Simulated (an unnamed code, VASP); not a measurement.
# Cross-check of InGaP2 between VASP and the unnamed code

Wanted: the spread between two codes on one cell, functional and k mesh. The cell is generated by rule, not measured, and may not be a known phase. The cell is taken from a series of runs on this material, whose earlier steps may have relaxed, scaled, displaced or heated it; both programs get it as it stands.

Program: the unnamed code. Level of theory: plane waves, with VASP 6.6.1 beside it; LDA. Results are calculated unless marked as measured.

The structure was built from a prototype and need not be the compound's stable phase.

## 1. The structure

It takes space group P-4m2 (No. 115, tetragonal). Conventional cell: a = 3.955 Å, b = 3.955 Å, c = 5.641 Å, α = 90.00°, β = 90.00°, γ = 90.00°. Ga has 4 P at 2.36 Å nearest. P has 2 Ga at 2.36 Å and 2 In at 2.50 Å nearest. In has 4 P at 2.50 Å nearest. Farther neighbours are not listed.

Structure file:

```xyz
4
Lattice="3.9545 0.0000 0.0000 0.0000 3.9545 0.0000 0.0000 0.0000 5.6411" Properties=species:S:1:pos:R:3 pbc="T T T"
Ga    0.0000    0.0000    0.0000
P     1.9773    0.0000    1.2907
P     0.0000    1.9773    4.3503
In    1.9773    1.9773    2.8205
```

## 2. VASP: relaxation of cell and atoms, LDA

The relaxed volume is the usual yardstick between codes: in a stiff, nearly cubic crystal its relative difference is about their pressure difference at one cell divided by the bulk modulus.

Lines of VASP's logs that name or quote its potential files are left out.

Contents of INCAR:

```
SYSTEM = InGaP2
PREC = Accurate
ENCUT = 500
EDIFF = 1E-07
NELM = 120
ISMEAR = 0
SIGMA = 0.01
LREAL = .FALSE.
ALGO = Normal
GGA = CA
NBANDS = 24
LORBIT = 11
LWAVE = .FALSE.
LCHARG = .FALSE.
ISIF = 3
IBRION = 2
NSW = 80
EDIFFG = -0.005
LASPH = .TRUE.
GGA_COMPAT = .FALSE.
NELMIN = 4
EFERMI = MIDGAP
KPAR = 2
```

Contents of POSCAR:

```
InGaP2
1.0
    3.9545470000      0.0000000000      0.0000000000
    0.0000000000      3.9545470000      0.0000000000
    0.0000000000      0.0000000000      5.6410570000
Ga P In
1 2 1
Direct
    0.0000000000      0.0000000000      0.0000000000
    0.4999998736      0.0000000000      0.2288081826
    0.0000000000      0.4999998736      0.7711916401
    0.4999998736      0.4999998736      0.4999999114
```

Contents of KPOINTS:

```
Automatic mesh
0
Gamma
8 8 5
0 0 0
```

Potentials, in the order of the species: Ga_d, P and In_d (LDA family, release 64).

Run with:

```bash
$ mpirun -np 2 vasp_std
```

Numbers of over 12 decimals in the logs are rounded to 6 here.

Log:

```text
[banner, memory and clock lines left out]
running    2 mpi-ranks, on    1 nodes
 distrk:  each k-point on    1 cores,    2 groups
 distr:  one band on    1 cores,    1 groups

 POSCAR found type information on POSCAR GaP In
 POSCAR found :  3 types and       4 ions
 LDA part: xc-table for (Slater(with rela. corr.)+CA(PZ))
 , standard interpolation
 POSCAR, INCAR and KPOINTS ok, starting setup
 FFT: planning ... GRIDC
 FFT: planning ... GRID_SOFT
 FFT: planning ... GRID
 WAVECAR not read
 entering main loop
       N       E                     dE             d eps       ncg     rms          rms(c)
DAV:   1     0.261673763889E+03    0.26167E+03   -0.17198E+04  2200   0.194E+03
DAV:   2     0.762582443375E+01   -0.25405E+03   -0.24764E+03  2280   0.434E+02
DAV:   3    -0.198664105770E+02   -0.27492E+02   -0.27302E+02  2696   0.136E+02
DAV:   4    -0.207813055803E+02   -0.91490E+00   -0.91409E+00  2672   0.269E+01
DAV:   5    -0.208151026064E+02   -0.33797E-01   -0.33793E-01  3152   0.469E+00    0.786E+00
DAV:   6    -0.201251896456E+02    0.68991E+00   -0.13133E+00  3064   0.161E+01    0.460E+00
DAV:   7    -0.200390353010E+02    0.86154E-01   -0.51681E-01  3416   0.451E+00    0.150E+00
DAV:   8    -0.200291690762E+02    0.98662E-02   -0.67776E-02  2928   0.304E+00    0.724E-01
DAV:   9    -0.200285549131E+02    0.61416E-03   -0.10597E-02  3160   0.175E+00    0.220E-01
DAV:  10    -0.200282309632E+02    0.32395E-03   -0.15598E-03  3048   0.567E-01    0.108E-01
DAV:  11    -0.200282499492E+02   -0.18986E-04   -0.37004E-04  3424   0.192E-01    0.955E-02
DAV:  12    -0.200282432005E+02    0.67487E-05   -0.75323E-05  2920   0.900E-02    0.292E-02
DAV:  13    -0.200282435695E+02   -0.36899E-06   -0.56595E-06  2680   0.203E-02    0.970E-03
DAV:  14    -0.200282428032E+02    0.76626E-06   -0.45568E-06  2672   0.145E-02    0.588E-03
DAV:  15    -0.200282428180E+02   -0.14751E-07   -0.40282E-07  2432   0.480E-03
   1 F= -.20028243E+02 E0= -.20028243E+02  d E =-.200282E+02
 curvature:   0.00 expect dE= 0.000E+00 dE for cont linesearch  0.000E+00
 trial: gam= 0.00000 g(F)=  0.203E-06 g(S)=  0.448E-04 ort = 0.000E+00 (trialstep = 0.100E+01)
 search vector abs. value=  0.450E-04
 bond charge predicted
       N       E                     dE             d eps       ncg     rms          rms(c)
DAV:   1    -0.200287613470E+02   -0.51854E-03   -0.10218E-02  2848   0.170E+00    0.139E-01
DAV:   2    -0.200283513660E+02    0.40998E-03   -0.98902E-04  2848   0.602E-01    0.574E-02
DAV:   3    -0.200282628040E+02    0.88562E-04   -0.20343E-04  2896   0.243E-01    0.236E-02
DAV:   4    -0.200282599440E+02    0.28601E-05   -0.18052E-05  2504   0.436E-02    0.180E-02
DAV:   5    -0.200282568647E+02    0.30793E-05   -0.11067E-06  2944   0.119E-02    0.912E-03
DAV:   6    -0.200282561188E+02    0.74593E-06   -0.49987E-07  2416   0.822E-03    0.253E-03
DAV:   7    -0.200282561187E+02    0.49113E-10   -0.25256E-08  1408   0.156E-03
   2 F= -.20028256E+02 E0= -.20028256E+02  d E =-.133007E-04
 trial-energy change:   -0.000013  1 .order   -0.000009   -0.000045    0.000026
 step:   0.7010(harm=  0.6320)  dis= 0.00005  next Energy=   -20.028260 (dE=-0.171E-04)
 bond charge predicted
       N       E                     dE             d eps       ncg     rms          rms(c)
DAV:   1    -0.200283048696E+02   -0.48751E-04   -0.91104E-04  2840   0.506E-01    0.417E-02
DAV:   2    -0.200282681399E+02    0.36730E-04   -0.89117E-05  2856   0.181E-01    0.172E-02
DAV:   3    -0.200282602484E+02    0.78916E-05   -0.18161E-05  2888   0.726E-02    0.698E-03
DAV:   4    -0.200282599920E+02    0.25634E-06   -0.16129E-06  2520   0.130E-02    0.532E-03
DAV:   5    -0.200282597159E+02    0.27615E-06   -0.76472E-08  1336   0.354E-03    0.239E-03
DAV:   6    -0.200282596494E+02    0.66487E-07   -0.55167E-08  1224   0.280E-03
   3 F= -.20028260E+02 E0= -.20028260E+02  d E =-.168314E-04
 curvature:  -0.30 expect dE=-0.233E-07 dE for cont linesearch -0.202E-07
 trial: gam= 0.00000 g(F)=  0.303E-08 g(S)=  0.734E-07 ort =-0.173E-05 (trialstep = 0.940E+00)
 search vector abs. value=  0.765E-07
 reached required accuracy - stopping structural energy minimisation
```

Parts of OUTCAR (step 2):

```text
ion  position               nearest neighbor table
   1  0.000  0.000  0.000-   2 2.36   3 2.36   2 2.36   3 2.36
   2  0.500  0.000  0.229-   1 2.36   1 2.36   4 2.50   4 2.50
   3  0.000  0.500  0.771-   1 2.36   1 2.36   4 2.50   4 2.50
   4  0.500  0.500  0.500-   3 2.50   2 2.50   3 2.50   2 2.50

  LATTYP: Found a simple tetragonal cell.
 ALAT       =     3.9545470000
 C/A-ratio  =     1.4264736264

 Subroutine GETGRP returns: Found  8 space group operations
 (whereof  8 operations were pure point group operations)

The static configuration has the point symmetry D_2d.

 Found     45 irreducible k-points:

   k-points           NKPTS =     45   k-points in BZ     NKDIM =     45   number of bands    NBANDS=     24

   dimension x,y,z NGX =    30 NGY =   30 NGZ =   42
   dimension x,y,z NGXF=    60 NGYF=   60 NGZF=   84

   ENCUT  =  500.0 eV  36.75 Ry    6.06 a.u.   7.21  7.21 10.28*2*pi/ulx,y,z

   NELECT =      36.0000    total number of electrons

 k-points in reciprocal lattice and weights: Automatic mesh
   0.00000000  0.00000000  0.00000000       0.003
   0.12500000  0.00000000  0.00000000       0.013
   0.25000000  0.00000000  0.00000000       0.013
   0.37500000  0.00000000  0.00000000       0.013
   0.50000000  0.00000000  0.00000000       0.006
   0.12500000  0.12500000  0.00000000       0.013
   0.25000000  0.12500000  0.00000000       0.025
   0.37500000  0.12500000  0.00000000       0.025
   0.50000000  0.12500000  0.00000000       0.013
[...]
0.50000000  0.37500000  0.40000000       0.025
   0.50000000  0.50000000  0.40000000       0.006

 average (electrostatic) potential at core
       1 -66.0727       2 -84.0055       3 -84.0055       4 -95.1535

 E-fermi :   5.6277

 k-point     1 :       0.0000    0.0000    0.0000
  band No.  band energies     occupation
    ...
     14       2.4367      2.00000
     15       2.4367      2.00000
     16       4.9368      2.00000
     17       5.1532      2.00000
     18       5.1532      2.00000
     19       6.1022      0.00000
     20       6.7174      0.00000
     21       7.0948      0.00000
     22       9.0077      0.00000
     23       9.0077      0.00000
    ...

 k-point     2 :       0.1250    0.0000    0.0000
  band No.  band energies     occupation
    ...
     14       1.8974      2.00000
     15       2.5427      2.00000
     16       3.9848      2.00000
     17       4.6731      2.00000
     18       5.0946      2.00000
     19       6.6775      0.00000
     20       7.1860      0.00000
     21       7.7751      0.00000
     22       8.9979      0.00000
     23       9.1293      0.00000
    ...

 k-point     3 :       0.2500    0.0000    0.0000
  band No.  band energies     occupation
    ...
     14       1.2253      2.00000
     15       2.4383      2.00000
     16       2.8436      2.00000
     17       3.8157      2.00000
     18       4.8974      2.00000
     19       6.9559      0.00000
     20       7.9412      0.00000
     21       9.1251      0.00000
     22       9.4784      0.00000
     23       9.6317      0.00000
    ...

  Total       -0.0016676     -0.0016676     -0.0007219      0.0000000      0.0000000     -0.0000000
  in kB       -0.0302587     -0.0302587     -0.0130995      0.0000000      0.0000000     -0.0000000
  external PRESSURE =      -0.0245390 kB  Pullay stress =       0.0000000 kB

  energy-cutoff  :      500.00
  volume of cell :       88.30
      direct lattice vectors                 reciprocal lattice vectors
     3.955696082  0.000000000  0.000000000     0.252800008  0.000000000  0.000000000
     0.000000000  3.955696082  0.000000000     0.000000000  0.252800008  0.000000000
     0.000000000  0.000000000  5.642809914     0.000000000  0.000000000  0.177216673

 POSITION                                       TOTAL-FORCE (eV/Angst)
 -----------------------------------------------------------------------------------
      0.00000      0.00000      0.00000         0.000000      0.000000      0.000000
      1.97785      0.00000      1.29107         0.000000      0.000000      0.000177
      0.00000      1.97785      4.35174        -0.000000      0.000000     -0.000177
      1.97785      1.97785      2.82140        -0.000000      0.000000      0.000000
 -----------------------------------------------------------------------------------
    total drift:                                0.000274      0.000274      0.000373

  FREE ENERGIE OF THE ION-ELECTRON SYSTEM (eV)
  ---------------------------------------------------
  free  energy   TOTEN  =       -20.0282596494 eV

  energy  without entropy=      -20.0282596494  energy(sigma->0) =      -20.02825965

 reached required accuracy - stopping structural energy minimisation

 total charge
# of ion       s       p       d       tot
------------------------------------------
    1        0.874   0.840  10.013  11.727
    2        1.029   1.511   0.000   2.540
    3        1.029   1.511   0.000   2.540
    4        0.851   0.846   9.900  11.597
--------------------------------------------------
tot          3.782   4.708  19.914  28.404

[... 3 further parts left out ...]
```

## 3. The unnamed code: relaxation of cell and atoms, LDA

The unnamed code runs on its PAW soft_1 files.

The same cell, functional (in two slightly different forms) and mesh now go to the unnamed code, which takes its cutoff from its data sets.

Contents of input.yaml:

```yaml
crystal:
  lattice:
    - [3.9545465045, 0.0, 0.0]
    - [0.0, 3.9545465045, 0.0]
    - [0.0, 0.0, 5.6410566212]
  atoms:
    - { symbol: Ga, position: [0.0, 0.0, 0.0] }
    - { symbol: P, position: [0.5, 0.0, 0.2288082373] }
    - { symbol: In, position: [0.5, 0.5, 0.5] }
    - { symbol: P, position: [0.0, 0.5, 0.7711917627] }
kpoints:
  mp_grid: { grid: [8, 8, 5] }
hamiltonian:
  xc: lda
  pseudopotentials: { kind: paw, paw: { folder: soft_1 }, xc_functional: pbe }
scf:
  occupations: { method: fixed }
output:
  forces: true
  stress: true
  eigenvalues: true
relax:
  adjacent_minimum: "off"
  f_tol: 0.001
  max_steps: 60
  cell: { stress_tol: 0.01 }
```

Run with:

```bash
$ dft run input.yaml --threads 8 --pin off --max-ram 20480MiB --backend cpu --events-out ev --progress --plain --runs-dir out
```

Log:

```text
Engine: dft, aarch64-unknown-linux-gnu
Pseudopotentials: kind: paw
Pseudopotential: Ga, paw, valence charge 13, recommended cutoff 420 eV (normal), soft_1/Ga.paw
Pseudopotential: P, paw, valence charge 5, recommended cutoff 420 eV (normal), soft_1/P.paw
Pseudopotential: In, paw, valence charge 13, recommended cutoff 420 eV (normal), soft_1/In.paw
Functional definition: SPW92
  exchange = slater_x
  correlation = pw_c
Crystal: 4 atoms, lattice volume = 88.217 Å³
Basis set: ecut = 420 eV, 1715 PW (Γ)
Bands: 22, of which v1, the nominal top of the filled ones, is band 18 counted from 1 (17 counted from 0)
Symmetry: 8 space group operations
Space group: P-4m2 (ITA 115), of the structure as read, at distance tolerance 4.5e-5 Å
k-points: 45 of 320 (time reversal used)
Non-local potential: Ga, projectors of the file, l = 0: 2, l = 1: 2, l = 2: 3, l = 3: 1
Non-local potential: P, projectors of the file, l = 0: 2, l = 1: 2, l = 2: 1
Non-local potential: In, projectors of the file, l = 0: 2, l = 1: 2, l = 2: 2, l = 3: 1
PAW form: soft (Blöchl's): semilocal exchange-correlation on the pseudo side does not see the compensation charge
PAW frozen core: Ga, regenerated for the run's functional, and the local potential with it (the file was generated under x = pbe(κ = 0.804, μ = 0.219515), c = pbe(β = 0.066725))
PAW frozen core: P, regenerated for the run's functional, and the local potential with it (the file was generated under x = pbe(κ = 0.804, μ = 0.219515), c = pbe(β = 0.066725))
PAW frozen core: In, regenerated for the run's functional, and the local potential with it (the file was generated under x = pbe(κ = 0.804, μ = 0.219515), c = pbe(β = 0.066725))
PAW one-centre angular grid: Ga, 590 points (default); XC on 64 Gauss nodes
PAW one-centre angular grid: P, 110 points (default); XC on 64 Gauss nodes
PAW one-centre angular grid: In, 590 points (default); XC on 64 Gauss nodes
Initial density: superposition of atomic densities (chi_scale 0.1, normalization cell, long waves kept (reshape's long-wave potential 0.01 eV rms))
Initial wavefunctions: pseudopotential atomic-orbital guess
Functional: x = slater, c = lda
SCF iter   1: F=—  HF=-10617.725333 eV  |F-HF|=—  |Δ(HF+E_count)|=         —  Δρ=3.85e-2  dr2=1.45e0  ethr=3.10e-3  ⟨swp⟩=5.1  Hψ=4490  notcnv=0  defer=72
preconditioner: auto → Resta (q_TF=auto, 2.350 Å⁻¹)  ε∞=4.1  [insulator: Δε(μ)=1.202 eV  Ē_g=13.418 eV  n_scr=20 (ndim 8)  ℏωp=23.7 eV  f_vac=0.000  ε∞_Penn≈4.1]
SCF iter   2: F=—  HF=-10617.365180 eV  |F-HF|=—  |Δ(HF+E_count)|=   3.60e-1  Δρ=2.12e-2  dr2=3.44e-1  ethr=3.10e-3  ⟨swp⟩=2.8  Hψ=1730  notcnv=0  defer=80
SCF iter   3: F=—  HF=-10617.289895 eV  |F-HF|=—  |Δ(HF+E_count)|=   7.53e-2  Δρ=4.52e-3  dr2=2.09e-2  ethr=9.57e-4  ⟨swp⟩=2.1  Hψ=1860  notcnv=0  defer=89
SCF iter   4: F=—  HF=-10617.279695 eV  |F-HF|=—  |Δ(HF+E_count)|=   1.02e-2  Δρ=2.24e-3  dr2=4.65e-3  ethr=5.81e-5  ⟨swp⟩=3.0  Hψ=1969  notcnv=0  defer=90
SCF iter   5: F=—  HF=-10617.277647 eV  |F-HF|=—  |Δ(HF+E_count)|=   2.05e-3  Δρ=7.53e-4  dr2=5.54e-4  ethr=1.29e-5  ⟨swp⟩=2.0  Hψ=1890  notcnv=0  defer=90
SCF iter   6: F=—  HF=-10617.277832 eV  |F-HF|=—  |Δ(HF+E_count)|=   1.85e-4  Δρ=2.41e-4  dr2=3.88e-5  ethr=1.54e-6  ⟨swp⟩=3.0  Hψ=1886  notcnv=0  defer=90
SCF iter   7: F=—  HF=-10617.277840 eV  |F-HF|=—  |Δ(HF+E_count)|=   8.49e-6  Δρ=2.82e-5  dr2=4.75e-7  ethr=1.08e-7  ⟨swp⟩=2.0  Hψ=1535  notcnv=0  defer=81
SCF iter   8: F=-10617.277841 eV  HF=-10617.277841 eV  |F-HF|=3.85e-8  |Δ(HF+E_count)|=   6.33e-7  Δρ=8.35e-6  dr2=3.58e-8  ethr=2.78e-10  ⟨swp⟩=9.9  Hψ=6173  notcnv=0
SCF 1 converged in 8 iterations: F = -10617.277841 eV  dr2 = 3.58e-8
  greatest PAW one-centre occupation: 0.995 electrons in one spin orbital (limit 2), on the Ga atom at site 0 (counted from 0), in its partial waves of l = 2
relax step   1: F+E_penalty+E_count = -10617.27784079 eV  Δ(F+E_penalty+E_count) = +0.000e0 eV  max|allowed force component| = 3.213e-3 eV/Å  Δτ_max = 0.0000 Å  P = +0.006 GPa  Ω = 88.217 Å³  (8 SCF iters, dr2 threshold 1.00e-7 eV, accepted)
[...]
relax step   2: F+E_penalty+E_count = -10617.27784063 eV  Δ(F+E_penalty+E_count) = +1.522e-7 eV  max|allowed force component| = 5.324e-4 eV/Å  Δτ_max = 0.0003 Å  P = -0.003 GPa  Ω = 88.226 Å³  energy of the carried Pulay correction = -1.007e-6 eV  (4 SCF iters, dr2 threshold 6.45e-10 eV, accepted)
[...]
relax step   3: F+E_penalty+E_count = -10617.27784145 eV  Δ(F+E_penalty+E_count) = -8.114e-7 eV  max|allowed force component| = 5.315e-4 eV/Å  Δτ_max = 0.0000 Å  P = -0.003 GPa  Ω = 88.226 Å³  stress off target by 3.65e-3 GPa  SCF on the basis re-selected at this cell (its energy is not comparable with the rows above)  (8 SCF iters)
basis re-selected at this cell: Δ(F+E_penalty+E_count) = -8.114e-7 eV, ΔP = +0.000 GPa vs the last step (what re-selecting the basis moved, of the pressure what is left beyond the Pulay correction that the steps carried, after the strain that the cell walked since its last selection, with what the two solves' SCF thresholds leave and, on support functions, any second-order correction that the steps lacked; it is no m [...]
SCF converged after 8 iterations
Free energy (F): -10617.277841 eV
Harris-Foulkes:  -10617.277841 eV  (|F-HF|=3.64e-12)
Internal energy: -10617.277841 eV  (E = F + TS)
E sigma→0 (E₀):  -10617.277841 eV
Fermi energy:    7.233182 eV
--- Per-component energies (eV) ---
  E_band       = -110.236142
  E_kinetic    = 471.314624
  E_local      = -2997.283299  (includes V_loc(G=0)·N_el)
  E_nonlocal   = 306.559050
  E_hartree    = 1543.143357
  E_xc         = -350.007059
  E_vxc        = -270.257784  (∫ρ·V_xc dr)
  E_paw        = -7044.377276  (= ΣΔE_a)
  E_vpaw       = -706.855311  (= ΣTr[D̂ρ^β])
  E_aug_tail   = -0.000154  (compensation charges beyond the density's cutoff)
  E_ewald      = -2548.874804
  E_core_change = 2.247719  (= ΣΔE_core)
  E_smearing   = -0.000000  (= −TS)
  E_closure    = 0.000000  (closes the sum)
  Σ components = -10617.277841   (vs F -10617.277841, Δ=0.00e0)
--- Forces (eV/Å), atoms counted from 1 ---
  atom   1  Ga    -0.00000000     0.00000000    -0.00000000
  atom   2  P      0.00000000     0.00000000     0.00053146
  atom   3  In    -0.00000000    -0.00000000     0.00000000
  atom   4  P      0.00000000     0.00000000    -0.00053146
  max |Σ_I F_I| component: 1.11e-16 eV/Å
--- Stress (GPa, compression-positive) ---
       -0.003645       0.000000      -0.000000
        0.000000      -0.003645      -0.000000
       -0.000000      -0.000000      -0.003034
  P = ⅓ Tr σ = -0.0034 GPa (-0.034 kbar)
--- Band table (eV; the first three rows and the last of 45) ---
  k-point 0: bands = [... 14 lower, 4.5136, 7.0162, 7.2332, 7.2332, 8.1620, 8.7977, 9.1636, 11.0820]
  k-point 1: bands = [... 14 lower, 4.6675, 5.8950, 6.8257, 6.8257, 8.7631, 8.9729, 9.7776, 10.7201]
  k-point 2: bands = [... 14 lower, 5.0611, 5.0611, 6.1097, 6.1097, 9.0023, 9.3824, 10.3544, 10.7702]
  k-point 44: bands = [... 14 lower, 3.7845, 3.8756, 3.9058, 3.9058, 10.9653, 10.9653, 11.2123, 11.2625]
--- Relaxed structure (2 steps of the walk, 2 accepted, 1 SCFs on fresh bases) ---
  F+E_penalty+E_count = -10617.27784145 eV   max|allowed force component| = 5.315e-4 eV/Å   (the final SCF, on the basis selected at the relaxed cell)
  cell:  # Å, volume = 88.2261 Å³
    - [3.954583, 0, 0]
    - [0, 3.954583, 0]
    - [0, 0, 5.641511]
  atoms:
    - { symbol: Ga, position: [0, 0, 0] }
    - { symbol: P, position: [0.500000, 0, 0.228761] }
    - { symbol: In, position: [0.500000, 0.500000, 0.5] }
    - { symbol: P, position: [0, 0.500000, 0.771239] }
```

It took 4.6 s on 8 threads of Arm Neoverse V1, shared host; peak memory 0.38 GiB.

## 4. Side by side

Known differences besides the potentials themselves: the two LDA forms differ slightly; fixed occupations in the unnamed code, narrow Gaussian smearing in VASP; the cutoff is 420 eV in the unnamed code and 500 eV in VASP; VASP's log shows a relativistic correction to its local exchange, the unnamed code's none; the unnamed code adds a Pulay correction to the stress that steers its cell, VASP none. Total energies have different zeros and are not compared.

The two programs side by side:

| quantity | unnamed code | VASP | difference |
| --- | --- | --- | --- |
| volume (Å³) | 88.23 | 88.30 | -0.08 % |
| edge a after relaxation, in the typed setting (Å) | 3.955 | 3.956 | -0.03 % |
| edge c after relaxation, in the typed setting (Å) | 5.641 | 5.643 | -0.02 % |

## 5. Outcome

| Quantity | Value |
| --- | --- |
| difference in volume (relaxation of cell and atoms, LDA) | -0.079 % |

In words: The difference in volume is -0.079 % (relaxation of cell and atoms, LDA), within the 1.2 % picked in this series as the mark of a large difference, as far as the stopping tolerances let one tell. 2 further pairs of this series are not shown here. How closely two codes agree says nothing of how well the functional describes the real material.

[Lines on the potential files, build, host, timing and source positions are cut from VASP's logs without a mark.]

[Logs are printed without paths, hosts, clocks, repeated set-up lines and the standing remarks that a program may print on its own settings, such as how far it seeks lower states.]

[Hosts, paths, dates, database ids (printed as entryN), source tags and the programs' standing remarks are cut or masked in the printed files.]

[VASP runs that did not converge can be left out without a line of their own.]
